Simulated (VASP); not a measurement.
These are LDA (Ceperley-Alder, Perdew-Zunger), VASP's LDA PAW potentials (set 64) (plane waves; VASP) values and carry that method's errors. Each cell was relaxed at this level.

### Question
Which of these has an unstable (imaginary) mode at Γ?
(A) AlAs, F-43m (216)
(B) PbClF, P2_1 (4)
(C) GaP, P6_3mc (186)
(D) SiC, F-43m (216)

### Answer
B, PbClF, P2_1 (4). This monoclinic cell is not matlockite, the tetragonal (P4/nmm) form in which PbClF is known, so the instability is that of this cell and not of the mineral. Its optical Γ-point modes are 63i, 47i, 45, 49, 63, 65, 78, 102, 118, 132, 196, 203, 205, 216, 219 cm⁻¹.
